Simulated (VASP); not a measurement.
# Settings for CHBrClF: anharmonic free energy of a molecule in internal coordinates

CHBrClF, molecule in box, 5 atoms in the cell. PBE, thermodynamic integration from a harmonic reference in internal coordinates; PAW potentials F, C, Cl, Br, H (PBE set). VASP 6.6.1.

Wanted: anharmonic free energy within 3 meV a molecule.

Temperature (K): 300; Force field (from an earlier run): trained on the fly.

POSCAR:
```
HCBrClF
   1.00000000000000
     9.0000000000000000    0.0000000000000000    0.0000000000000000
     0.0000000000000000    8.5000000000000000    0.0000000000000000
     0.0000000000000000    0.0000000000000000    8.5000000000000000
  F               C               Cl              Br              H
     1     1     1     1     1
Direct
     0.7868517797086272    0.5790016756883427    0.3110697518902366
     0.6857567563693103    0.4622082768575125    0.3400703719079343
     0.7699154935263692    0.3116346948291083    0.4503682919587721
     0.5137500116507412    0.5527104683291308    0.4479692509504129
     0.6458188869481711    0.4141293873586215    0.2282051734462746
```

The series start from Coupling points: 3; Time per coupling point (ps): 10. Each series keeps the choices made before it, and each single choice may use up half of a tolerance. Times cover all steps of a run.

## Coupling points

| Coupling points | Anharmonic free energy (meV a molecule) | Time (s) |
|---|---|---|
| 1 | 5.8 | 7.6 |
| 3 | 6.9 | 23 |
| 5 | 8.9 | 37 |
| 8 (reference) | 8.0 | 65 |

Chosen: 3, the loosest value from which every tighter one stays within half of the tolerance.

## Time per coupling point (ps)

| Time per coupling point (ps) | Anharmonic free energy (meV a molecule) |
|---|---|
| 1 | 1.3 |
| 3 | 6.2 |
| 10 | 6.9 |
| 40 | 7.2 |
| 150 (reference) | 8.0 |

Chosen: 10.

## All choices together

| Input | Anharmonic free energy (meV a molecule) | Time (s) |
|---|---|---|
| chosen settings | 6.9 | 23 |
| reference settings throughout | 7.3 | 1128 |

The tolerance is met.

## The input

INCAR.step1:
```
PREC = Normal
ENCUT = 400
ISYM = 0
ISMEAR = 0
SIGMA = 0.05
LWAVE = False
LCHARG = False
ML_LMLFF = True
ML_MODE = run
NWRITE = 0
IBRION = 0
ISIF = 2
TEBEG = 300
POTIM = 0.7
RANDOM_SEED = 332460 0 0
MDALGO = 1
ANDERSEN_PROB = 0.014
TILAMBDA = 0.112702
NSW = 14290
ML_OUTBLOCK = 10
```

INCAR.step2, as INCAR.step1 but for:
```
- RANDOM_SEED = 332460 0 0
- TILAMBDA = 0.112702
+ RANDOM_SEED = 250960 0 0
+ TILAMBDA = 0.5
```

INCAR.step3 changes the same tags again: RANDOM_SEED = 698451 0 0; TILAMBDA = 0.887298.

KPOINTS:
```
k-points
0
Gamma
  1 1 1
```

ICONST:
```
R 1 2 3
R 2 3 3
R 2 5 3
R 2 4 3
A 3 2 1 3
A 3 2 5 3
A 3 2 4 3
A 1 2 5 3
A 1 2 4 3
A 5 2 4 3
```

Commands (each step's output is kept before the next begins):
```
cat potpaw_PBE.64/F/POTCAR potpaw_PBE.64/C/POTCAR potpaw_PBE.64/Cl/POTCAR potpaw_PBE.64/Br/POTCAR potpaw_PBE.64/H/POTCAR > POTCAR
cp ../ML_FF ML_FF
cp ../HESSEMAT HESSEMAT
cp ../POSCAR.min POSCAR
cp INCAR.step1 INCAR
mpirun -np 4 vasp_gam > vasp.out
cp ../POSCAR.min POSCAR
cp INCAR.step2 INCAR
mpirun -np 4 vasp_gam > vasp.out
cp ../POSCAR.min POSCAR
cp INCAR.step3 INCAR
mpirun -np 4 vasp_gam > vasp.out
```

Limits: ML_FF is the force field of an earlier training run on this subject; POSCAR.min is its relaxed minimum; HESSEMAT holds the Hessian at that minimum; the nuclei move classically; forces come from a force field fitted to DFT on this subject alone; the box is small, so the result also holds how the molecule's energy changes with its orientation towards its periodic images, which isn't anharmonicity.

The chosen input took VASP 6.6.1 23 s on 4 cores (AMD EPYC 9R45 (Zen 5)), a shared host.
